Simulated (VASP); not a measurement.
# CeO2 (Fm-3m) in VASP: single point with PBE

Aim: the single point of CeO2 with PBE.

All numbers are computed with VASP 6.6.1; they aren't measurements. Logs are shortened: lines on timing, memory, paths and dates and some standing lists are left out, and cuts for length are marked.

### Step 1. The cell of the first run

Symmetry: Fm-3m, No. 225, cubic system. The conventional cell has a = 5.464 Å, b = 5.464 Å, c = 5.464 Å, α = 90.00°, β = 90.00°, γ = 90.00°. Within 3.1 Å of Ce (site symmetry m-3m) lie 8 O at 2.37 Å. O (site symmetry -43m) has 4 Ce at 2.37 Å and 6 O at 2.73 Å within 3.1 Å.

### Step 2. Single point, PBE

The input, INCAR:

```
ALGO = Normal
EDIFF = 1E-6
ENCUT = 520
GGA = PE
ISIF = 2
ISMEAR = 0
LASPH = T
LCHARG = F
LREAL = F
LWAVE = F
NBANDS = 19
NELM = 80
PREC = Accurate
SIGMA = 0.02
```

The input, KPOINTS:

```
k-points
0
Gamma
  10 10 10
```

The input, POSCAR:

```
CeO2
1.0
    0.0000000000      2.7320656282      2.7320656282
    2.7320656282      0.0000000000      2.7320656282
    2.7320656282      2.7320656282      0.0000000000
Ce O
1 2
Direct
    0.0000000000      0.0000000000      0.0000000000
    0.2500000000      0.2500000000      0.2500000000
    0.7500000000      0.7500000000      0.7500000000
```

Potentials or basis: VASP PAW PBE potentials, release 64 (Ce, O).

On the command line:

```
$ cat potpaw_PBE.64/Ce/POTCAR potpaw_PBE.64/O/POTCAR > POTCAR
$ mpirun -np 1 vasp_std > vasp.out
```

OUTCAR:

```text
EDIFF = 1E-6
   ENCUT = 520
   GGA = PE
   ISIF = 2
   ISMEAR = 0
   LASPH = T
   LREAL = F
   NELM = 80
   PREC = Accurate

 ion  position               nearest neighbor table
   1  0.000  0.000  0.000-   3 2.37   3 2.37   3 2.37   2 2.37   3 2.37   2 2.37   2 2.37   2 2.37

   2  0.250  0.250  0.250-   1 2.37   1 2.37   1 2.37   1 2.37
   3  0.750  0.750  0.750-   1 2.37   1 2.37   1 2.37   1 2.37

  LATTYP: Found a face centered cubic cell.
 ALAT       =     5.4641312564

  Lattice vectors:

 A1 = (   0.0000000000,   2.7320656282,   2.7320656282)
 A2 = (   2.7320656282,   0.0000000000,   2.7320656282)
 A3 = (   2.7320656282,   2.7320656282,   0.0000000000)

Analysis of symmetry for initial positions (statically):
=====================================================================
 Subroutine PRICEL returns:
 Original cell was already a primitive cell.

 Routine SETGRP: Setting up the symmetry group for a
 face centered cubic supercell.

 Subroutine GETGRP returns: Found 48 space group operations
 (whereof 48 operations were pure point group operations)
 out of a pool of 48 trial point group operations.

The static configuration has the point symmetry O_h .

Analysis of symmetry for dynamics (positions and initial velocities):
=====================================================================
 Subroutine PRICEL returns:
 Original cell was already a primitive cell.

 Routine SETGRP: Setting up the symmetry group for a
 face centered cubic supercell.

 Subroutine GETGRP returns: Found 48 space group operations
 (whereof 48 operations were pure point group operations)
 out of a pool of 48 trial point group operations.

The dynamic configuration has the point symmetry O_h .

 Subroutine INISYM returns: Found 48 space group operations
 (whereof 48 operations are pure point group operations),
 and found     1 'primitive' translations

----------------------------------------------------------------------------------------

                                     Primitive cell

  volume of cell :      40.7853

  direct lattice vectors                    reciprocal lattice vectors
     0.000000000  2.732065628  2.732065628    -0.183011709  0.183011709  0.183011709
     2.732065628  0.000000000  2.732065628     0.183011709 -0.183011709  0.183011709
     2.732065628  2.732065628  0.000000000     0.183011709  0.183011709 -0.183011709

  length of vectors
     3.863724265  3.863724265  3.863724265     0.316985579  0.316985579  0.316985579

  position of ions in fractional coordinates (direct lattice)
     0.000000000  0.000000000  0.000000000
     0.250000000  0.250000000  0.250000000
     0.750000000  0.750000000  0.750000000

  ion indices of the primitive-cell ions
   primitive index   ion index
                 1           1
                 2           2
                 3           3

----------------------------------------------------------------------------------------

 KPOINTS: k-points

Automatic generation of k-mesh.
 Grid dimensions read from file:
 generate k-points for:   10   10   10

 Generating k-lattice:

  Cartesian coordinates                     Fractional coordinates (reciprocal lattice)
    -0.018301171  0.018301171  0.018301171     0.100000000  0.000000000  0.000000000
     0.018301171 -0.018301171  0.018301171     0.000000000  0.100000000  0.000000000
     0.018301171  0.018301171 -0.018301171     0.000000000  0.000000000  0.100000000

  Length of vectors
     0.031698558  0.031698558  0.031698558

  Shift w.r.t. Gamma in fractional coordinates (k-lattice)
     0.000000000  0.000000000  0.000000000

 Subroutine IBZKPT returns following result:
 ===========================================

 Found     47 irreducible k-points:

 Following reciprocal coordinates:
            Coordinates               Weight
  0.000000  0.000000  0.000000      1.000000
  0.100000  0.000000  0.000000      8.000000
  0.200000  0.000000  0.000000      8.000000
  0.300000  0.000000  0.000000      8.000000
  0.400000  0.000000  0.000000      8.000000
  0.500000  0.000000  0.000000      4.000000
[... 16 lines left out ...]
  0.300000  0.300000  0.000000      6.000000
  0.400000  0.300000  0.000000     24.000000
 [... further k-points ...]
   k-points           NKPTS =     47   k-points in BZ     NKDIM =     47   number of bands    NBANDS=     19
   number of dos      NEDOS =    301   number of ions     NIONS =      3
   total plane-waves  NPLWV =  27000
   dimension x,y,z NGX =    30 NGY =   30 NGZ =   30
   dimension x,y,z NGXF=    60 NGYF=   60 NGZF=   60
   ions per type =               1   2
   NGX,Y,Z   is equivalent  to a cutoff of  12.91, 12.91, 12.91 a.u.
   NGXF,Y,Z  is equivalent  to a cutoff of  25.82, 25.82, 25.82 a.u.
 SYSTEM =  unknown system
   PREC   = accura    normal or accurate (medium, high low for compatibility)
   ISTART =      0    job   : 0-new  1-cont  2-samecut
   ICHARG =      2    charge: 1-file 2-atom 10-const
   ISPIN  =      1    spin polarized calculation?
   LNONCOLLINEAR =      F non collinear calculations
   LSORBIT =      F    spin-orbit coupling
   LASPH  =      T    aspherical Exc in radial PAW
   ENCUT  =  520.0 eV  38.22 Ry    6.18 a.u.   7.18  7.18  7.18*2*pi/ulx,y,z
   NELM   =     80;   NELMIN=  2; NELMDL= -5     # of ELM steps
   EDIFF  = 0.1E-05   stopping-criterion for ELM
   LREAL  =      F    real-space projection
   EDIFFG = 0.1E-04   stopping-criterion for IOM
   NSW    =      0    number of steps for IOM
   IBRION =     -1    ionic relax: 0-MD 1-quasi-New 2-CG
   NFREE  =      0    steps in history (QN), initial steepest desc. (CG)
   ISIF   =      2    stress and relaxation
   ISYM   =      2    0-nonsym 1-usesym 2-fastsym
   POTIM  = 0.5000    time-step for ionic-motion
   TEBEG  =    0.0;   TEEND  =   0.0 temperature during run
   PSTRESS=    0.0 pullay stress
   NELECT =      24.0000    total number of electrons
   NUPDOWN=      -1.0000    fix difference up-down
   EMIN   =  10.00;   EMAX   =-10.00  energy-range for DOS
   EFERMI =   0.00;   METHOD = LEGACY
   ISMEAR =     0;   SIGMA  =   0.02  broadening in eV -4-tet -1-fermi 0-gaus
   EFERMI_NEDOS =   21; number of points for ismear=-14 and -15
   IALGO  =     38    algorithm
   IMIX   =      4    mixing-type and parameters
     AMIX     =   0.40;   BMIX     =  1.00
     AMIX_MAG =   1.60;   BMIX_MAG =  1.00
  volume/ion in A,a.u.               =      13.60        91.74
  Fermi-wavevector in a.u.,A,eV,Ry     =   1.371863  2.592445 25.606280  1.882008
  Thomas-Fermi vector in A             =   2.497522
   LORBIT       =      0    0 simple, 1 ext, 2 COOP (PROOUT), +10 PAW based schemes
   GGA     = PE    functional components
   LHFCALC =     F    Hartree Fock is set to
   AEXX    =    0.0000 exact exchange contribution
   IVDW    =     0    specifies the selected vdW correction
   LEPSILON=     F    determine dielectric tensor
   LRPA    =     F    only Hartree local field effects (RPA)
 non-spin polarized calculation
 Gauss-broadening in eV      SIGMA  =   0.02
  energy-cutoff  :      520.00
  volume of cell :       40.79
 maximum number of plane-waves:      1113
 NGX is ok and might be reduce to    30
   NGX = 15   NGY = 15   NGZ = 15

 number of electron      23.9999992 magnetization

 Free energy of the ion-electron system (eV)
  ---------------------------------------------------
  ext. energy  EPLUGINS =         0.00000000
  ---------------------------------------------------
  free energy    TOTEN  =       -26.23002761 eV

  energy without entropy =      -26.23002761  energy(sigma->0) =      -26.23002761

 E-fermi :   5.1111     XC(G=0): -11.1676

 val. band max:        5.0215487544   @ k =  -0.3000   0.3000   0.0000
 cond. band min:       6.9071350752   @ k =   0.5000   0.0000   0.0000
 fundamental gap:      1.8855863208
 Fermi energy:         5.1110819644

 k-point     1 :       0.0000    0.0000    0.0000
  band No.  band energies     occupation
      1     -27.4314      2.00000
      2     -11.2239      2.00000
      3     -10.2765      2.00000
      4      -9.6093      2.00000
      5      -9.6093      2.00000
      6      -9.6093      2.00000
[... 11 lines left out ...]
     18       7.8443      0.00000
     19       7.8443      0.00000

 k-point     2 :       0.1000    0.0000    0.0000
  band No.  band energies     occupation
      1     -27.4146      2.00000
      2     -11.5808      2.00000
      3     -10.3508      2.00000
      4      -9.6312      2.00000
      5      -9.6312      2.00000
      6      -9.2369      2.00000
[... 11 lines left out ...]
     18       7.7843      0.00000
     19       7.7843      0.00000

 k-point     3 :       0.2000    0.0000    0.0000
  band No.  band energies     occupation
      1     -27.3696      2.00000
      2     -12.1969      2.00000
      3     -10.5628      2.00000
      4      -9.6874      2.00000
      5      -9.6874      2.00000
      6      -8.5437      2.00000
[... 11 lines left out ...]
     18       7.6860      0.00000
     19       7.6860      0.00000

 k-point     4 :       0.3000    0.0000    0.0000
  band No.  band energies     occupation
      1     -27.3127      2.00000
      2     -12.7452      2.00000
      3     -10.8058      2.00000
      4      -9.7550      2.00000
      5      -9.7550      2.00000
      6      -7.8852      2.00000
[... 11 lines left out ...]
     18       7.6513      0.00000
     19       7.6513      0.00000

 k-point     5 :       0.4000    0.0000    0.0000
  band No.  band energies     occupation
      1     -27.2659      2.00000
      2     -13.1133      2.00000
      3     -10.9863      2.00000
      4      -9.8082      2.00000
      5      -9.8082      2.00000
      6      -7.4203      2.00000
[... 11 lines left out ...]
     18       7.6752      0.00000
     19       7.7135      0.00000

 k-point     6 :       0.5000    0.0000    0.0000
  band No.  band energies     occupation
      1     -27.2477      2.00000
      2     -13.2426      2.00000
      3     -11.0518      2.00000
      4      -9.8282      2.00000
      5      -9.8282      2.00000
      6      -7.2521      2.00000
[... 11 lines left out ...]
     18       7.6954      0.00000
     19       7.7677      0.00000

 k-point     7 :       0.1000    0.1000    0.0000
  band No.  band energies     occupation
      1     -27.4088      2.00000
      2     -11.6755      2.00000
      3     -10.3529      2.00000
      4      -9.6654      2.00000
      5      -9.6654      2.00000
      6      -9.1060      2.00000
[... 11 lines left out ...]
     18       7.7971      0.00000
     19       7.7971      0.00000

 k-point     8 :       0.2000    0.1000    0.0000
  band No.  band energies     occupation
      1     -27.3732      2.00000
      2     -12.1397      2.00000
      3     -10.5849      2.00000
      4      -9.7310      2.00000
      5      -9.5991      2.00000
      6      -8.6097      2.00000
[... 256 lines left out ...]
 k-point    20 :      -0.4000    0.2000    0.0000
  band No.  band energies     occupation
      1     -27.2230      2.00000
      2     -13.0316      2.00000
      3     -12.0929      2.00000
      4      -9.9047      2.00000
      5      -8.7238      2.00000
      6      -7.5975      2.00000
[... 11 lines left out ...]
     18       7.5118      0.00000
     19       7.8564      0.00000

 k-point    21 :      -0.3000    0.2000    0.0000
  band No.  band energies     occupation
      1     -27.2485      2.00000
      2     -12.8814      2.00000
      3     -11.9768      2.00000
      4      -9.8311      2.00000
      5      -8.6924      2.00000
      6      -7.8696      2.00000
[... 11 lines left out ...]
     18       7.4690      0.00000
     19       7.7628      0.00000

 k-point    22 :      -0.2000    0.2000    0.0000
  band No.  band energies     occupation
      1     -27.2930      2.00000
      2     -12.6946      2.00000
      3     -11.5417      2.00000
      4      -9.7509      2.00000
      5      -8.9492      2.00000
      6      -8.1216      2.00000
[... 11 lines left out ...]
     18       7.4841      0.00000
     19       7.6554      0.00000

 k-point    23 :       0.3000    0.3000    0.0000
  band No.  band energies     occupation
      1     -27.2729      2.00000
      2     -13.0200      2.00000
      3     -10.7629      2.00000
      4      -9.9754      2.00000
      5      -9.9754      2.00000
      6      -7.4165      2.00000
[... 11 lines left out ...]
     18       7.5327      0.00000
     19       7.6773      0.00000

 k-point    24 :       0.4000    0.3000    0.0000
  band No.  band energies     occupation
      1     -27.2356      2.00000
      2     -13.2168      2.00000
      3     -11.2165      2.00000
      4     -10.0353      2.00000
      5      -9.6674      2.00000
      6      -7.1660      2.00000
[... 11 lines left out ...]
     18       7.5113      0.00000
     19       7.8083      0.00000

 [... further k-points ...]

------------------------ aborting loop because EDIFF is reached ----------------------------------------

  FORCE on cell =-STRESS in cart. coord.  units (eV):
  Direction    XX          YY          ZZ          XY          YZ          ZX
  --------------------------------------------------------------------------------------
  -------------------------------------------------------------------------------------
  Total       -0.0104405     -0.0104405     -0.0104405     -0.0000000     -0.0000000      0.0000000
  in kB       -0.4101365     -0.4101365     -0.4101365     -0.0000000     -0.0000000      0.0000000
  external PRESSURE =      -0.4101365 kB  Pullay stress =       0.0000000 kB

 VOLUME and BASIS-vectors are now :
 -----------------------------------------------------------------------------
  energy-cutoff  :      520.00
  volume of cell :       40.79
      direct lattice vectors                 reciprocal lattice vectors
     0.000000000  2.732065628  2.732065628    -0.183011709  0.183011709  0.183011709
     2.732065628  0.000000000  2.732065628     0.183011709 -0.183011709  0.183011709
     2.732065628  2.732065628  0.000000000     0.183011709  0.183011709 -0.183011709

 POSITION                                       TOTAL-FORCE (eV/Angst)
 -----------------------------------------------------------------------------------
      0.00000      0.00000      0.00000        -0.000000      0.000000      0.000000
      1.36603      1.36603      1.36603         0.000000     -0.000000      0.000000
      4.09810      4.09810      4.09810        -0.000000     -0.000000     -0.000000
 -----------------------------------------------------------------------------------
    total drift:                                0.000000     -0.000000      0.000000

  FREE ENERGIE OF THE ION-ELECTRON SYSTEM (eV)
  ---------------------------------------------------
  free  energy   TOTEN  =       -26.2300276051 eV

  energy  without entropy=      -26.2300276051  energy(sigma->0) =      -26.23002761
```

It took 31 s on 1 thread of Intel Xeon 6975P-C (Granite Rapids), shared host; peak memory 0.2 GiB.

What came out:

| Item | Value |
| --- | --- |
| Free energy | -26.2300 eV |
| Pressure | 0.0 GPa |
| Band gap on the k mesh | 1.89 eV (least direct gap 1.95 eV) |

Caveat: spin-orbit coupling is left out, which moves the levels of the heavy elements; semilocal functionals describe open f shells poorly, which spoils levels, moments and volumes. A k mesh can miss the band edges.
